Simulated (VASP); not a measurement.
# Ta27HN in VASP: single point with PBE+D3(BJ)

Aim: the single point of Ta27HN with PBE+D3(BJ).

Program: VASP 6.6.1. These are calculated values, not measurements. Logs are shortened: lines on timing, memory, paths and dates and some standing lists are left out, and cuts for length are marked.

### Step 1. The cell of the first run

The cell holds a slab with vacuum, 29 atoms: a = 9.930 Å, b = 8.600 Å, c = 17.681 Å, α = 90.00°, β = 90.00°, γ = 54.74°.

### Step 2. Single point, PBE+D3(BJ)

INCAR reads:

```
SYSTEM = Ta27HN
  PREC = Accurate
  ENCUT = 520
  EDIFF = 1E-7
  ISMEAR = -1
  SIGMA = 0.15
  LREAL = Auto
  LASPH = .True.
  NELM = 80
  ALGO = Normal
  ISIF = 2
  LWAVE = .False.
  LCHARG = .False.
  GGA = PE
  IVDW = 12
  NBANDS = 172
  NCORE = 4
```

KPOINTS reads:

```
Automatic mesh
0
Gamma
  2 2 1
  0 0 0
```

POSCAR reads:

```
Ta27HN
1.0
    9.9300000000      0.0000000000      0.0000000000
    4.9650000000      7.0215700000      0.0000000000
    0.0000000000      0.0000000000     17.6810470000
Ta N H
27 1 1
Direct
    0.0000000000      0.0000000000      0.0565577000
    0.3333333000      0.0000000000      0.0565577000
    0.6666667000      0.0000000000      0.0565577000
    0.0000000000      0.3333333000      0.0565577000
    0.3333333000      0.3333333000      0.0565577000
    0.6666667000      0.3333333000      0.0565577000
    0.0000000000      0.6666667000      0.0565577000
    0.3333333000      0.6666667000      0.0565577000
    0.6666667000      0.6666667000      0.0565577000
   -0.1683582661      0.3328429685      0.1819251811
    0.1669121412      0.3327365006      0.1836238396
    0.5020041882      0.3330404364      0.1819249709
   -0.1663441523      0.6660177131      0.1845385906
    0.1669539747      0.6660282578      0.1845285837
    0.5000486731      0.6668460710      0.1840700801
   -0.1661893387      0.9991569688      0.1840223896
    0.1666675157      0.9995233760      0.1844069585
    0.5003976287      0.9997398656      0.1844297410
   -0.0003158091     -0.0036284710      0.3118457336
    0.3298971682      0.0071148476      0.3120509636
    0.6707485397     -0.0037908259      0.3117566399
   -0.0076072100      0.3332439629      0.3123987305
    0.3408383038      0.3334039206      0.3125040435
    0.6667586560      0.3329534568      0.3106813074
    0.0038617131      0.6590168128      0.3126484281
    0.3341740307      0.6699240331      0.3116807959
    0.6628663685      0.6696854103      0.3116648265
    0.1652134262      0.3359218651      0.3788014599
    0.1646292529      0.3367249547      0.4368523493
```

Potentials or basis: VASP PAW PBE potentials, release 64 (Ta_pv, N, H).

Started as:

```bash
cat potpaw_PBE.64/Ta_pv/POTCAR potpaw_PBE.64/N/POTCAR potpaw_PBE.64/H/POTCAR > POTCAR
mpirun -np 4 vasp_std > vasp.out
```

OUTCAR:

```text
SYSTEM = Ta27HN
   PREC = Accurate
   ENCUT = 520
   EDIFF = 1E-7
   ISMEAR = -1
   LREAL = Auto
   LASPH = .True.
   NELM = 80
   ISIF = 2
   GGA = PE
   IVDW = 12
 IVDW          = 12

 ion  position               nearest neighbor table
   1  0.000  0.000  0.057-  16 2.80  17 2.80   7 2.87   8 2.87   4 2.87   6 2.87  10 3.22  14 3.26
                             2 3.31   3 3.31
   2  0.333  0.000  0.057-  17 2.80  18 2.80   8 2.87   4 2.87   5 2.87   9 2.87  11 3.24  15 3.25
                             1 3.31   3 3.31
   3  0.667  0.000  0.057-  16 2.80  18 2.80   9 2.87   6 2.87   7 2.87   5 2.87  12 3.22  13 3.26
                             1 3.31   2 3.31
   4  0.000  0.333  0.057-  10 2.78  11 2.79   1 2.87   2 2.87   9 2.87   7 2.87  13 3.25  17 3.26
                             5 3.31   6 3.31
   5  0.333  0.333  0.057-  12 2.78  11 2.79   2 2.87   7 2.87   3 2.87   8 2.87  14 3.25  18 3.26
                             4 3.31   6 3.31
   6  0.667  0.333  0.057-  10 2.75  12 2.76   1 2.87   3 2.87   8 2.87   9 2.87  15 3.25  16 3.25
                             4 3.31   5 3.31
   7  0.000  0.667  0.057-  14 2.80  13 2.80   1 2.87   3 2.87   5 2.87   4 2.87  16 3.24  11 3.25
                             8 3.31   9 3.31
   8  0.333  0.667  0.057-  15 2.80  14 2.80   1 2.87   2 2.87   5 2.87   6 2.87  12 3.23  17 3.25
                             7 3.31   9 3.31
   9  0.667  0.667  0.057-  15 2.80  13 2.80   3 2.87   4 2.87   2 2.87   6 2.87  10 3.23  18 3.25
                             7 3.31   8 3.31
  10  0.832  0.333  0.182-   6 2.75   4 2.78  24 2.80  22 2.81  16 2.86  15 2.86  17 2.88  13 2.88
                             1 3.22   9 3.23  12 3.27  27 3.29  19 3.30  11 3.33
  11  0.167  0.333  0.184-   4 2.79   5 2.79  22 2.86  23 2.86  13 2.87  14 2.87  18 2.87  17 2.87
                            20 3.22  25 3.23   2 3.24   7 3.25  10 3.33  12 3.33
[... 14 lines left out ...]
  19  1.000  0.996  0.312-  16 2.79  17 2.81  26 2.85  22 2.86  24 2.87  25 2.88  14 3.23  21 3.27
                            10 3.30  20 3.33
  20  0.330  0.007  0.312-  28 2.59  18 2.80  17 2.80  23 2.87  22 2.87  26 2.88  27 2.88  11 3.22
                            15 3.29  21 3.33  19 3.33
  21  0.671  0.996  0.312-  16 2.79  18 2.81  27 2.85  23 2.86  24 2.87  25 2.88  13 3.23  19 3.27
                            12 3.30  20 3.33
  22  0.992  0.333  0.312-  28 2.09  10 2.81  27 2.85  19 2.86  11 2.86  25 2.87  20 2.87  24 3.24
                            13 3.25  17 3.26  23 3.46
  23  0.341  0.333  0.313-  28 2.09  12 2.81  26 2.86  21 2.86  11 2.86  25 2.87  20 2.87  24 3.23
                            14 3.25  18 3.26  22 3.46
  24  0.667  0.333  0.311-  12 2.80  10 2.80  26 2.87  21 2.87  27 2.87  19 2.87  23 3.23  22 3.24
                            15 3.24  16 3.24
  25  0.004  0.659  0.313-  28 2.55  14 2.81  13 2.81  23 2.87  22 2.87  21 2.88  19 2.88  11 3.23
                            16 3.30  27 3.33  26 3.34
  26  0.334  0.670  0.312-  15 2.78  14 2.81  19 2.85  23 2.86  24 2.87  20 2.88  17 3.23  27 3.26
                            12 3.30  25 3.34
  27  0.663  0.670  0.312-  15 2.78  13 2.80  21 2.85  22 2.85  24 2.87  20 2.88  18 3.23  26 3.26
                            10 3.29  25 3.33
  28  0.165  0.336  0.379-  29 1.03  22 2.09  23 2.09  25 2.55  20 2.59
  29  0.165  0.337  0.437-  28 1.03

  LATTYP: Found a base centered orthorhombic cell.
 ALAT       =     9.9300000000
 B/A-ratio  =     1.4142134945
 C/A-ratio  =     1.7805686808

  Lattice vectors:

 A1 = (   4.9650000000,  -7.0215700000,   0.0000000000)
 A2 = (   4.9650000000,   7.0215700000,   0.0000000000)
 A3 = (   0.0000000000,   0.0000000000,  17.6810470000)

Analysis of symmetry for initial positions (statically):
=====================================================================
 Subroutine PRICEL returns:
 Original cell was already a primitive cell.

 Routine SETGRP: Setting up the symmetry group for a
 base centered orthorhombic supercell.

 Subroutine GETGRP returns: Found  1 space group operations
 (whereof  1 operations were pure point group operations)
 out of a pool of  8 trial point group operations.

The static configuration has the point symmetry C_1 .

Analysis of symmetry for dynamics (positions and initial velocities):
=====================================================================
 Subroutine PRICEL returns:
 Original cell was already a primitive cell.

 Routine SETGRP: Setting up the symmetry group for a
 base centered orthorhombic supercell.

 Subroutine GETGRP returns: Found  1 space group operations
 (whereof  1 operations were pure point group operations)
 out of a pool of  8 trial point group operations.

The dynamic configuration has the point symmetry C_1 .

 Subroutine INISYM returns: Found  1 space group operations
 (whereof  1 operations are pure point group operations),
 and found     1 'primitive' translations

----------------------------------------------------------------------------------------

                                     Primitive cell

  volume of cell :    1232.7967

  direct lattice vectors                    reciprocal lattice vectors
     9.930000000  0.000000000  0.000000000     0.100704935 -0.071209146  0.000000000
     4.965000000  7.021570000  0.000000000     0.000000000  0.142418291  0.000000000
     0.000000000  0.000000000 17.681047000     0.000000000  0.000000000  0.056557737

  length of vectors
     9.930000000  8.599631984 17.681047000     0.123337854  0.142418291  0.056557737

  position of ions in fractional coordinates (direct lattice)
     0.000000000  0.000000000  0.056557700
     0.333333300  0.000000000  0.056557700
     0.666666700  0.000000000  0.056557700
     0.000000000  0.333333300  0.056557700
     0.333333300  0.333333300  0.056557700
     0.666666700  0.333333300  0.056557700
[... 21 lines left out ...]
     0.165213426  0.335921865  0.378801460
     0.164629253  0.336724955  0.436852349

  ion indices of the primitive-cell ions
   primitive index   ion index
                 1           1
                 2           2
                 3           3
                 4           4
                 5           5
                 6           6
[... 21 lines left out ...]
                28          28
                29          29

----------------------------------------------------------------------------------------

 KPOINTS: Automatic mesh

Automatic generation of k-mesh.
 Grid dimensions read from file:
 generate k-points for:    2    2    1

 Generating k-lattice:

  Cartesian coordinates                     Fractional coordinates (reciprocal lattice)
     0.050352467 -0.035604573  0.000000000     0.500000000  0.000000000  0.000000000
     0.000000000  0.071209146  0.000000000     0.000000000  0.500000000  0.000000000
     0.000000000  0.000000000  0.056557737     0.000000000  0.000000000  1.000000000

  Length of vectors
     0.061668927  0.071209146  0.056557737

  Shift w.r.t. Gamma in fractional coordinates (k-lattice)
     0.000000000  0.000000000  0.000000000

 Subroutine IBZKPT returns following result:
 ===========================================

 Found      4 irreducible k-points:

 Following reciprocal coordinates:
            Coordinates               Weight
  0.000000  0.000000  0.000000      1.000000
  0.500000  0.000000  0.000000      1.000000
  0.500000  0.500000  0.000000      1.000000
  0.000000  0.500000  0.000000      1.000000
   k-points           NKPTS =      4   k-points in BZ     NKDIM =      4   number of bands    NBANDS=    172
   number of dos      NEDOS =    301   number of ions     NIONS =     29
   total plane-waves  NPLWV = 716800
   dimension x,y,z NGX =    80 NGY =   64 NGZ =  140
   dimension x,y,z NGXF=   160 NGYF=  128 NGZF=  280
   ions per type =              27   1   1
   NGX,Y,Z   is equivalent  to a cutoff of  13.39, 12.37, 13.16 a.u.
   NGXF,Y,Z  is equivalent  to a cutoff of  26.79, 24.74, 26.33 a.u.
 SYSTEM =  Ta27HN
   PREC   = accura    normal or accurate (medium, high low for compatibility)
   ISTART =      0    job   : 0-new  1-cont  2-samecut
   ICHARG =      2    charge: 1-file 2-atom 10-const
   ISPIN  =      1    spin polarized calculation?
   LNONCOLLINEAR =      F non collinear calculations
   LSORBIT =      F    spin-orbit coupling
   LASPH  =      T    aspherical Exc in radial PAW
   ENCUT  =  520.0 eV  38.22 Ry    6.18 a.u.  18.46 15.99 32.88*2*pi/ulx,y,z
   NELM   =     80;   NELMIN=  2; NELMDL= -5     # of ELM steps
   EDIFF  = 0.1E-06   stopping-criterion for ELM
   LREAL  =      T    real-space projection
   EDIFFG = 0.1E-05   stopping-criterion for IOM
   NSW    =      0    number of steps for IOM
   IBRION =     -1    ionic relax: 0-MD 1-quasi-New 2-CG
   NFREE  =      0    steps in history (QN), initial steepest desc. (CG)
   ISIF   =      2    stress and relaxation
   ISYM   =      2    0-nonsym 1-usesym 2-fastsym
   POTIM  = 0.5000    time-step for ionic-motion
   TEBEG  =    0.0;   TEEND  =   0.0 temperature during run
   PSTRESS=    0.0 pullay stress
   NELECT =     303.0000    total number of electrons
   NUPDOWN=      -1.0000    fix difference up-down
   EMIN   =  10.00;   EMAX   =-10.00  energy-range for DOS
   EFERMI =   0.00;   METHOD = LEGACY
   ISMEAR =    -1;   SIGMA  =   0.15  broadening in eV -4-tet -1-fermi 0-gaus
   EFERMI_NEDOS =   21; number of points for ismear=-14 and -15
   IALGO  =     38    algorithm
   IMIX   =      4    mixing-type and parameters
     AMIX     =   0.40;   BMIX     =  1.00
     AMIX_MAG =   1.60;   BMIX_MAG =  1.00
  volume/ion in A,a.u.               =      42.51       286.87
  Fermi-wavevector in a.u.,A,eV,Ry     =   1.025475  1.937867 14.307882  1.051600
  Thomas-Fermi vector in A             =   2.159318
   LORBIT       =      0    0 simple, 1 ext, 2 COOP (PROOUT), +10 PAW based schemes
   GGA     = PE    functional components
   LHFCALC =     F    Hartree Fock is set to
   AEXX    =    0.0000 exact exchange contribution
   IVDW    =    12    specifies the selected vdW correction
   LEPSILON=     F    determine dielectric tensor
   LRPA    =     F    only Hartree local field effects (RPA)
 non-spin polarized calculation
  energy-cutoff  :      520.00
  volume of cell :     1232.80
 maximum number of plane-waves:     33224
 NGX is ok and might be reduce to    80
   NGX = 37   NGY = 31   NGZ = 65

 number of electron     303.0000004 magnetization

 Free energy of the ion-electron system (eV)
  ---------------------------------------------------
  ext. energy  EPLUGINS =         0.00000000
  ---------------------------------------------------
  free energy    TOTEN  =      -314.11712562 eV

  energy without entropy =     -311.41793452  energy(sigma->0) =     -312.76753007

 E-fermi :  -0.2646     XC(G=0):  -6.2099

 val. band max:       -0.2650717174   @ k =   0.5000   0.0000   0.0000
 cond. band min:      -0.2575106393   @ k =   0.0000   0.0000   0.0000
 fundamental gap:      0.0075610781
 Fermi energy:        -0.2646319795

 k-point     1 :       0.0000    0.0000    0.0000
  band No.  band energies     occupation
      1     -34.7828      2.00000
      2     -34.7193      2.00000
      3     -34.6826      2.00000
      4     -34.6814      2.00000
      5     -34.6712      2.00000
      6     -34.6342      2.00000
[... 653 lines left out ...]
    162       0.2646      0.05704
    163       0.4866      0.01328
 [bands above 163 left out]

------------------------ aborting loop because EDIFF is reached ----------------------------------------

 Edisp (eV)  -11.71420

 E8    (eV) :    -6.3399

  FORCE on cell =-STRESS in cart. coord.  units (eV):
  Direction    XX          YY          ZZ          XY          YZ          ZX
  --------------------------------------------------------------------------------------
  -------------------------------------------------------------------------------------
  Total     -27.21517   -34.77513    -0.34123     0.00278     0.05633     0.00804
  in kB     -35.36960   -45.19474    -0.44347     0.00362     0.07321     0.01045
  external pressure =      -27.00 kB  Pullay stress =        0.00 kB

 VOLUME and BASIS-vectors are now :
 -----------------------------------------------------------------------------
  energy-cutoff  :      520.00
  volume of cell :     1232.80
      direct lattice vectors                 reciprocal lattice vectors
     9.930000000  0.000000000  0.000000000     0.100704935 -0.071209146  0.000000000
     4.965000000  7.021570000  0.000000000     0.000000000  0.142418291  0.000000000
     0.000000000  0.000000000 17.681047000     0.000000000  0.000000000  0.056557737

 POSITION                                       TOTAL-FORCE (eV/Angst)
 -----------------------------------------------------------------------------------
      0.00000      0.00000      1.00000         0.073772     -0.089730      0.051217
      3.31000      0.00000      1.00000         0.001211      0.045325      0.020952
      6.62000      0.00000      1.00000        -0.074165     -0.089388      0.055782
      1.65500      2.34052      1.00000         0.041135     -0.003732     -0.035706
      4.96500      2.34052      1.00000        -0.043527     -0.003050     -0.035755
      8.27500      2.34052      1.00000        -0.000519     -0.001319     -0.224230
[... 21 lines left out ...]
      3.30842      2.35870      6.69761         0.006630      0.001008      0.037639
      3.30661      2.36434      7.72401         0.001918     -0.012643      0.012631
 -----------------------------------------------------------------------------------
    total drift:                                0.004815      0.003538     -0.007041

  FREE ENERGIE OF THE ION-ELECTRON SYSTEM (eV)
  ---------------------------------------------------
  free  energy   TOTEN  =      -325.8313276270 eV

  energy  without entropy=     -323.1321365205  energy(sigma->0) =     -324.48173207
```

Run time: 9.6 min. Hardware: 4 MPI ranks of Oxide Virtual Turin-like, shared host; peak memory 0.5 GiB.

What came out:

* Free energy: -325.8313 eV
* Largest force: 0.224 eV/Å
* Band gap on the k mesh: zero (an odd number of electrons rules out a gap without spin polarisation)
* Dispersion energy per atom: -0.404 eV

Forces in eV/Å, atoms in the order of the input:
```
Ta   0.074 -0.090  0.051
Ta   0.001  0.045  0.021
Ta  -0.074 -0.089  0.056
Ta   0.041 -0.004 -0.036
Ta  -0.044 -0.003 -0.036
Ta  -0.001 -0.001 -0.224
Ta   0.000 -0.060  0.030
Ta  -0.077  0.070  0.060
Ta   0.079  0.070  0.056
Ta  -0.014  0.013  0.016
Ta   0.008  0.019 -0.044
Ta   0.023  0.001  0.022
Ta  -0.003  0.019 -0.008
Ta   0.007  0.018 -0.002
Ta  -0.013  0.024 -0.022
Ta  -0.006 -0.027  0.011
Ta   0.012  0.015  0.007
Ta  -0.013  0.002 -0.003
Ta  -0.004 -0.011  0.002
Ta  -0.006  0.016  0.035
Ta  -0.003  0.000  0.013
Ta   0.032 -0.014 -0.038
Ta  -0.022 -0.018 -0.047
Ta   0.007 -0.008  0.039
Ta  -0.003  0.001 -0.044
Ta  -0.019  0.007  0.014
Ta   0.008  0.015  0.020
N    0.007  0.001  0.038
H    0.002 -0.013  0.013
```

Levels at points of the mesh, in eV from the Fermi level:
```csv
k point,band 149,band 150,band 151,band 152,band 153,band 154,band 155,band 156
"(0.00, 0.00, 0.00)",-0.26,-0.13,-0.09,-0.05,-0.03,0.01,0.05,0.29
"(0.50, 0.00, 0.00)",-0.11,-0.07,-0.02,0.00,0.18,0.18,0.24,0.25
"(0.50, 0.50, 0.00)",-0.11,-0.07,-0.02,0.00,0.18,0.18,0.24,0.25
"(0.00, 0.50, 0.00)",-0.18,-0.18,-0.09,-0.08,-0.04,0.01,0.02,0.03
```

Caveat: the k points lie up to 0.39 Å⁻¹ apart, too coarse for converged energies and pressures of a metal; spin-orbit coupling is left out, which moves the levels of the heavy elements.
